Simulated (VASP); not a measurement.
## TaMo2N2 (a cell with a defect): single point with BLYP

The system is TaMo2N2 (a cell with a defect).

```
CELL_PARAMETERS angstrom
3.03369 -0.00389 -0.01703
-0.00389 3.04670 0.00798
-0.04312 0.02020 7.70862
ATOMIC_POSITIONS crystal
Mo 0.03716 0.49398 0.89871
Mo 0.52745 0.02693 0.09011
Ta 0.92295 0.48381 0.32275
N 0.97158 0.45215 0.61569
N 0.47527 0.98307 0.35366
```

The cell was built by a generator and needn't be a form met in nature.

```json
{
 "Program": "VASP 6.6.1",
 "Task": "single point",
 "Functional": "BLYP",
 "Potentials or basis": "VASP PAW PBE potentials, release 64 (Mo_sv, Ta_pv, N)",
 "Cutoff": "520 eV",
 "k mesh": "6 × 6 × 3, shifted",
 "Occupations": "fermi-dirac, width 0.1099 eV",
 "Spin": "no spin polarisation"
}
```

The pressure is 13.1 GPa, the largest force is 6.116 eV/Å and the band gap on the k mesh is none (metal or under the smearing width).

Forces on the atoms (eV/Å):
```
Mo  -0.405  0.414 -5.883
Mo  -1.403 -1.341 -3.255
Ta   3.335  0.530  5.099
N    0.090  0.332  3.150
N   -1.617  0.065  0.888
```

Stress tensor (GPa, compression positive):
```
19.35  0.52  3.67
 0.52 21.07  0.89
 3.67  0.89 -1.10
```

Levels at points of the mesh, in eV from the Fermi level:
```tsv
k point	band 21	band 22	band 23	band 24	band 25	band 26	band 27	band 28	band 29	band 30
(0.08, 0.08, 0.00)	-1.43	-1.06	-0.66	-0.53	-0.39	0.24	0.81	1.88	2.28	2.79
```

It took 3.5 min on 1 thread of Intel(R) Xeon(R) Platinum 8488C (Sapphire Rapids), on a shared host, peak memory 0.26 GiB.

Caveat: the PAW data sets were made with another functional, which shifts forces and pressure a little. Spin-orbit coupling is left out, which matters for the levels of Ta.
